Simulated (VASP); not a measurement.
# AsP in VASP: a series of runs

One slab, AsP, is run at these levels: PBE+D3(BJ); tasks: single point, relaxation of the atoms.

All numbers are computed with VASP 6.6.1; they aren't measurements. Logs are shortened: lines on timing, memory, paths and dates and some standing lists are left out, and cuts for length are marked.

## (1) The structure

The cell holds a slab with vacuum, 2 atoms: a = 3.424 Å, b = 3.424 Å, c = 28.000 Å, α = 90.00°, β = 90.00°, γ = 120.00°.

The cell was built by a generator and needn't be a form met in nature.

## (2) Single point, PBE+D3(BJ)

File INCAR:

```
PREC = Accurate
ENCUT = 520
EDIFF = 1E-6
ISMEAR = 0
SIGMA = 0.02
LREAL = False
LASPH = True
NELM = 100
ALGO = Normal
ISIF = 2
LWAVE = False
LCHARG = True
LDIPOL = True
IDIPOL = 3
DIPOL = 0.5 0.5 0.500
GGA = PE
IVDW = 12
LELF = True
LVHAR = True
LVACPOTAV = True
NBANDS = 12
```

File KPOINTS:

```
Automatic mesh
0
Gamma
  9 9 1
```

File POSCAR:

```
AsP
1.0
    3.4237194663      0.0000000000      0.0000000000
   -1.7118597331      2.9650280332      0.0000000000
    0.0000000000      0.0000000000     28.0000000000
P As
1 1
Direct
    0.3333333333      0.6666666667      0.5236412171
    0.6666666667      0.3333333333      0.4763587829
```

Potentials or basis: VASP PAW PBE potentials, release 64 (P, As).

Command:

```console
> cat potpaw_PBE.64/P/POTCAR potpaw_PBE.64/As/POTCAR > POTCAR
> mpirun -np 1 vasp_std > vasp.out
```

OUTCAR:

```text
PREC = Accurate
   ENCUT = 520
   EDIFF = 1E-6
   ISMEAR = 0
   LREAL = False
   LASPH = True
   NELM = 100
   ISIF = 2
   GGA = PE
   IVDW = 12
 IVDW          = 12

 ion  position               nearest neighbor table
   1  0.333  0.667  0.524-   2 2.38   2 2.38   2 2.38
   2  0.667  0.333  0.476-   1 2.38   1 2.38   1 2.38

  LATTYP: Found a hexagonal cell.
 ALAT       =     3.4237194663
 C/A-ratio  =     8.1782401495

  Lattice vectors:

 A1 = (   3.4237194663,   0.0000000000,   0.0000000000)
 A2 = (  -1.7118597331,   2.9650280332,   0.0000000000)
 A3 = (   0.0000000000,   0.0000000000,  28.0000000000)

Analysis of symmetry for initial positions (statically):
=====================================================================
 Subroutine PRICEL returns:
 Original cell was already a primitive cell.

 Routine SETGRP: Setting up the symmetry group for a
 hexagonal supercell.

 Subroutine GETGRP returns: Found  6 space group operations
 (whereof  6 operations were pure point group operations)
 out of a pool of 24 trial point group operations.

The static configuration has the point symmetry C_3v.

Analysis of symmetry for dynamics (positions and initial velocities):
=====================================================================
 Subroutine PRICEL returns:
 Original cell was already a primitive cell.

 Routine SETGRP: Setting up the symmetry group for a
 hexagonal supercell.

 Subroutine GETGRP returns: Found  6 space group operations
 (whereof  6 operations were pure point group operations)
 out of a pool of 24 trial point group operations.

The dynamic configuration has the point symmetry C_3v.

 Subroutine INISYM returns: Found  6 space group operations
 (whereof  6 operations are pure point group operations),
 and found     1 'primitive' translations

----------------------------------------------------------------------------------------

                                     Primitive cell

  volume of cell :     284.2399

  direct lattice vectors                    reciprocal lattice vectors
     3.423719466  0.000000000  0.000000000     0.292080005  0.168632470  0.000000000
    -1.711859733  2.965028033  0.000000000     0.000000000  0.337264939  0.000000000
     0.000000000  0.000000000 28.000000000     0.000000000  0.000000000  0.035714286

  length of vectors
     3.423719466  3.423719466 28.000000000     0.337264939  0.337264939  0.035714286

  position of ions in fractional coordinates (direct lattice)
     0.333333333  0.666666667  0.523641217
     0.666666667  0.333333333  0.476358783

  ion indices of the primitive-cell ions
   primitive index   ion index
                 1           1
                 2           2

----------------------------------------------------------------------------------------

 KPOINTS: Automatic mesh

Automatic generation of k-mesh.
 Grid dimensions read from file:
 generate k-points for:    9    9    1

 Generating k-lattice:

  Cartesian coordinates                     Fractional coordinates (reciprocal lattice)
     0.032453334  0.018736941  0.000000000     0.111111111 -0.000000000  0.000000000
     0.000000000  0.037473882  0.000000000     0.000000000  0.111111111  0.000000000
     0.000000000  0.000000000  0.035714286     0.000000000  0.000000000  1.000000000

  Length of vectors
     0.037473882  0.037473882  0.035714286

  Shift w.r.t. Gamma in fractional coordinates (k-lattice)
     0.000000000  0.000000000  0.000000000

 Subroutine IBZKPT returns following result:
 ===========================================

 Found     12 irreducible k-points:

 Following reciprocal coordinates:
            Coordinates               Weight
  0.000000  0.000000  0.000000      1.000000
  0.111111  0.000000  0.000000      6.000000
  0.222222  0.000000  0.000000      6.000000
  0.333333  0.000000  0.000000      6.000000
  0.444444  0.000000  0.000000      6.000000
  0.111111  0.111111  0.000000      6.000000
  0.222222  0.111111  0.000000     12.000000
  0.333333  0.111111  0.000000     12.000000
  0.444444  0.111111  0.000000      6.000000
  0.222222  0.222222  0.000000      6.000000
  0.333333  0.222222  0.000000     12.000000
  0.333333  0.333333  0.000000      2.000000
   k-points           NKPTS =     12   k-points in BZ     NKDIM =     12   number of bands    NBANDS=     12
   number of dos      NEDOS =    301   number of ions     NIONS =      2
   total plane-waves  NPLWV = 164640
   dimension x,y,z NGX =    28 NGY =   28 NGZ =  210
   dimension x,y,z NGXF=    56 NGYF=   56 NGZF=  420
   ions per type =               1   1
   NGX,Y,Z   is equivalent  to a cutoff of  13.60, 13.60, 12.47 a.u.
   NGXF,Y,Z  is equivalent  to a cutoff of  27.19, 27.19, 24.94 a.u.
 SYSTEM =  unknown system
   PREC   = accura    normal or accurate (medium, high low for compatibility)
   ISTART =      0    job   : 0-new  1-cont  2-samecut
   ICHARG =      2    charge: 1-file 2-atom 10-const
   ISPIN  =      1    spin polarized calculation?
   LNONCOLLINEAR =      F non collinear calculations
   LSORBIT =      F    spin-orbit coupling
   LASPH  =      T    aspherical Exc in radial PAW
   ENCUT  =  520.0 eV  38.22 Ry    6.18 a.u.   6.37  6.37 52.06*2*pi/ulx,y,z
   NELM   =    100;   NELMIN=  2; NELMDL= -5     # of ELM steps
   EDIFF  = 0.1E-05   stopping-criterion for ELM
   LREAL  =      F    real-space projection
   EDIFFG = 0.1E-04   stopping-criterion for IOM
   NSW    =      0    number of steps for IOM
   IBRION =     -1    ionic relax: 0-MD 1-quasi-New 2-CG
   NFREE  =      0    steps in history (QN), initial steepest desc. (CG)
   ISIF   =      2    stress and relaxation
   ISYM   =      2    0-nonsym 1-usesym 2-fastsym
   POTIM  = 0.5000    time-step for ionic-motion
   TEBEG  =    0.0;   TEEND  =   0.0 temperature during run
   PSTRESS=    0.0 pullay stress
   NELECT =      10.0000    total number of electrons
   NUPDOWN=      -1.0000    fix difference up-down
   EMIN   =  10.00;   EMAX   =-10.00  energy-range for DOS
   EFERMI =   0.00;   METHOD = LEGACY
   ISMEAR =     0;   SIGMA  =   0.02  broadening in eV -4-tet -1-fermi 0-gaus
   EFERMI_NEDOS =   21; number of points for ismear=-14 and -15
   IALGO  =     38    algorithm
   IMIX   =      4    mixing-type and parameters
     AMIX     =   0.40;   BMIX     =  1.00
     AMIX_MAG =   1.60;   BMIX_MAG =  1.00
  volume/ion in A,a.u.               =     142.12       959.07
  Fermi-wavevector in a.u.,A,eV,Ry     =   0.536430  1.013706  3.915176  0.287757
  Thomas-Fermi vector in A             =   1.561746
   LORBIT       =      0    0 simple, 1 ext, 2 COOP (PROOUT), +10 PAW based schemes
   GGA     = PE    functional components
   LHFCALC =     F    Hartree Fock is set to
   AEXX    =    0.0000 exact exchange contribution
   IVDW    =    12    specifies the selected vdW correction
   LEPSILON=     F    determine dielectric tensor
   LRPA    =     F    only Hartree local field effects (RPA)
 non-spin polarized calculation
 Gauss-broadening in eV      SIGMA  =   0.02
  energy-cutoff  :      520.00
  volume of cell :      284.24
 maximum number of plane-waves:      7697
 NGX is ok and might be reduce to    28
   NGX = 13   NGY = 13   NGZ =105

 number of electron      10.0000000 magnetization

 dipolmoment           0.000000      0.000000      0.026660 electrons x Angstroem

 Free energy of the ion-electron system (eV)
  ---------------------------------------------------
  ext. energy  EPLUGINS =         0.00000000
  ---------------------------------------------------
  free energy    TOTEN  =        -9.93428108 eV

  energy without entropy =       -9.93428108  energy(sigma->0) =       -9.93428108

 E-fermi :  -4.0549     XC(G=0):  -1.9008

 val. band max:       -4.1992868863   @ k =   0.0000   0.0000   0.0000
 cond. band min:      -2.4252963896   @ k =   0.3333   0.0000   0.0000
 fundamental gap:      1.7739904967
 Fermi energy:        -4.0549403469

 k-point     1 :       0.0000    0.0000    0.0000
  band No.  band energies     occupation
      1     -18.0577      2.00000
      2     -10.9791      2.00000
      3      -4.7625      2.00000
      4      -4.1993      2.00000
      5      -4.1993      2.00000
      6      -1.3378      0.00000
      7      -0.4180      0.00000
      8      -0.4180      0.00000
      9       0.7704      0.00000
     10       1.3078      0.00000
     11       1.5415      0.00000
     12       1.9138      0.00000

 k-point     2 :       0.1111    0.0000    0.0000
  band No.  band energies     occupation
      1     -17.8742      2.00000
      2     -10.9023      2.00000
      3      -5.5889      2.00000
      4      -4.6647      2.00000
      5      -4.5818      2.00000
      6      -1.1365      0.00000
      7       0.0012      0.00000
      8       0.0587      0.00000
      9       1.0505      0.00000
     10       1.5145      0.00000
     11       1.7439      0.00000
     12       2.1275      0.00000

 k-point     3 :       0.2222    0.0000    0.0000
  band No.  band energies     occupation
      1     -17.3322      2.00000
      2     -10.8656      2.00000
      3      -7.4357      2.00000
      4      -5.2916      2.00000
      5      -4.4958      2.00000
      6      -2.0279      0.00000
      7       0.6033      0.00000
      8       0.7117      0.00000
      9       1.5567      0.00000
     10       2.1442      0.00000
     11       2.3844      0.00000
     12       2.7442      0.00000

 k-point     4 :       0.3333    0.0000    0.0000
  band No.  band energies     occupation
      1     -16.4718      2.00000
      2     -11.6025      2.00000
      3      -8.1070      2.00000
      4      -5.8845      2.00000
      5      -4.7750      2.00000
      6      -2.4253      0.00000
      7      -0.1730      0.00000
      8       0.7804      0.00000
      9       2.4442      0.00000
     10       2.8522      0.00000
     11       3.3030      0.00000
     12       3.7434      0.00000

 k-point     5 :       0.4444    0.0000    0.0000
  band No.  band energies     occupation
      1     -15.4905      2.00000
      2     -12.8718      2.00000
      3      -7.7009      2.00000
      4      -6.2047      2.00000
      5      -5.5514      2.00000
      6      -2.2072      0.00000
      7      -0.8152      0.00000
      8       0.7431      0.00000
      9       2.2542      0.00000
     10       3.9563      0.00000
     11       4.6604      0.00000
     12       4.9023      0.00000

 k-point     6 :       0.1111    0.1111    0.0000
  band No.  band energies     occupation
      1     -17.5111      2.00000
      2     -10.8331      2.00000
      3      -6.8707      2.00000
      4      -5.4614      2.00000
      5      -4.5194      2.00000
      6      -1.0152      0.00000
      7      -0.3173      0.00000
      8       0.9970      0.00000
      9       1.5720      0.00000
     10       1.8857      0.00000
     11       2.1303      0.00000
     12       2.5476      0.00000

 k-point     7 :       0.2222    0.1111    0.0000
  band No.  band energies     occupation
      1     -16.8048      2.00000
      2     -11.1558      2.00000
      3      -7.8871      2.00000
      4      -6.4356      2.00000
      5      -4.4977      2.00000
      6      -1.5482      0.00000
      7       0.0825      0.00000
      8       0.7375      0.00000
      9       2.1088      0.00000
     10       2.6554      0.00000
     11       2.9272      0.00000
     12       3.3627      0.00000

 k-point     8 :       0.3333    0.1111    0.0000
  band No.  band energies     occupation
      1     -15.8351      2.00000
      2     -12.2956      2.00000
      3      -7.9072      2.00000
      4      -6.8747      2.00000
      5      -5.0707      2.00000
      6      -1.5929      0.00000
      7      -0.3646      0.00000
      8       0.3565      0.00000
      9       2.7609      0.00000
     10       3.4059      0.00000
     11       4.0899      0.00000
     12       4.3787      0.00000

 k-point     9 :       0.4444    0.1111    0.0000
  band No.  band energies     occupation
      1     -15.1240      2.00000
      2     -13.1670      2.00000
      3      -7.7961      2.00000
      4      -6.6977      2.00000
      5      -5.7047      2.00000
      6      -1.1839      0.00000
      7      -0.9926      0.00000
      8       0.4329      0.00000
      9       2.3441      0.00000
     10       4.8864      0.00000
     11       5.0388      0.00000
     12       5.4833      0.00000

 k-point    10 :       0.2222    0.2222    0.0000
  band No.  band energies     occupation
      1     -15.9665      2.00000
      2     -11.9666      2.00000
      3      -7.8257      2.00000
      4      -7.5991      2.00000
      5      -4.8019      2.00000
      6      -1.0376      0.00000
      7      -0.7269      0.00000
      8       1.2977      0.00000
      9       2.8998      0.00000
     10       3.2678      0.00000
     11       3.8837      0.00000
     12       4.1498      0.00000

 k-point    11 :       0.3333    0.2222    0.0000
  band No.  band energies     occupation
      1     -14.9771      2.00000
      2     -13.0490      2.00000
      3      -8.5592      2.00000
      4      -6.8658      2.00000
      5      -5.5094      2.00000
      6      -1.6922      0.00000
      7       0.0399      0.00000
      8       0.9135      0.00000
      9       3.2785      0.00000
     10       4.5166      0.00000
     11       4.8057      0.00000
     12       5.2633      0.00000

 k-point    12 :       0.3333    0.3333    0.0000
  band No.  band energies     occupation
      1     -14.2541      2.00000
      2     -13.6848      2.00000
      3      -9.0638      2.00000
      4      -6.1398      2.00000
      5      -6.1099      2.00000
      6      -2.1587      0.00000
      7       0.7691      0.00000
      8       0.8913      0.00000
      9       4.0947      0.00000
     10       4.9189      0.00000
     11       5.5256      0.00000
     12       5.5906      0.00000

------------------------ aborting loop because EDIFF is reached ----------------------------------------

 Edisp (eV)   -0.42265

 E8    (eV) :    -0.1825

  FORCE on cell =-STRESS in cart. coord.  units (eV):
  Direction    XX          YY          ZZ          XY          YZ          ZX
  --------------------------------------------------------------------------------------
  -------------------------------------------------------------------------------------
  Total       0.02716     0.02716     0.03516     0.00000     0.00000    -0.00000
  in kB       0.15309     0.15309     0.19819     0.00000     0.00000    -0.00000
  external pressure =        0.17 kB  Pullay stress =        0.00 kB

 VOLUME and BASIS-vectors are now :
 -----------------------------------------------------------------------------
  energy-cutoff  :      520.00
  volume of cell :      284.24
      direct lattice vectors                 reciprocal lattice vectors
     3.423719466  0.000000000  0.000000000     0.292080005  0.168632470  0.000000000
    -1.711859733  2.965028033  0.000000000     0.000000000  0.337264939  0.000000000
     0.000000000  0.000000000 28.000000000     0.000000000  0.000000000  0.035714286

 POSITION                                       TOTAL-FORCE (eV/Angst)
 -----------------------------------------------------------------------------------
     -0.00000      1.97669     14.66195         0.000000     -0.000000      0.030035
      1.71186      0.98834     13.33805        -0.000000      0.000000     -0.030035
 -----------------------------------------------------------------------------------
    total drift:                                0.000000     -0.000000     -0.000170

  FREE ENERGIE OF THE ION-ELECTRON SYSTEM (eV)
  ---------------------------------------------------
  free  energy   TOTEN  =       -10.3569351121 eV

  energy  without entropy=      -10.3569351121  energy(sigma->0) =      -10.35693511

 vacuum level on the upper side and lower side of the slab         1.744         1.268
```

Wall time 43 s (1 thread of Intel Xeon 6975P-C (Granite Rapids), shared host); peak memory 0.41 GiB.

Results:

```yaml
Free_energy: -10.3569 eV
Largest_force: 0.030 eV/Å
Band_gap_on_the_k_mesh: 1.77 eV, indirect (least direct gap 2.35 eV)
Dispersion_energy_per_atom: -0.211 eV
Ionisation_potential_of_the_upper_face: 5.94 eV
```

Forces in eV/Å, atoms in the order of the input:
```
P    0.000  0.000  0.030
As   0.000  0.000 -0.030
```

Levels at points of the mesh, in eV from the valence-band top:
```csv
k point,band 3,band 4,band 5,band 6,band 7,band 8
"(0.00, 0.00, 0.00)",-0.56,0.00,0.00,2.86,3.78,3.78
```

PBE gaps usually lie below the measured ones, often by a third to a half.

## (3) Single point, PBE+D3(BJ)

File INCAR:

```
  ALGO = Normal
  DIPOL = 0.5 0.5 0.500
  EDIFF = 1E-6
  ENCUT = 520
  GGA = PE
  IDIPOL = 3
  ISIF = 2
  ISMEAR = 0
  IVDW = 12
  LASPH = True
  LCHARG = False
  LDIPOL = True
  LREAL = False
  LWAVE = False
  NBANDS = 12
  NELM = 100
  PREC = Accurate
  SIGMA = 0.02
```

File KPOINTS:

```
k-points
0
Gamma
  9 9 1
```

POSCAR is that of step 2.

Potentials or basis: VASP PAW PBE potentials, release 64 (P, As).

Command:

```console
> cat potpaw_PBE.64/P/POTCAR potpaw_PBE.64/As/POTCAR > POTCAR
> mpirun -np 1 vasp_std > vasp.out
```

Run time: 39 s. Hardware: 1 thread of Intel Xeon 6975P-C (Granite Rapids), shared host; peak memory 0.41 GiB.

Results (log left out):

```yaml
Free_energy: -10.3569 eV
Largest_force: 0.030 eV/Å
Band_gap_on_the_k_mesh: 1.77 eV, indirect (least direct gap 2.35 eV)
Dispersion_energy_per_atom: -0.211 eV
```

Forces on the atoms (eV/Å):
```
P    0.000  0.000  0.030
As   0.000  0.000 -0.030
```

Levels at points of the mesh, in eV from the valence-band top:
| k point | band 2 | band 3 | band 4 | band 5 | band 6 | band 7 | band 8 | band 9 |
| --- | --- | --- | --- | --- | --- | --- | --- | --- |
| (0.00, 0.00, 0.00) | -6.78 | -0.56 | 0.00 | 0.00 | 2.86 | 3.78 | 3.78 | 4.97 |

[end of part 1 of 2]
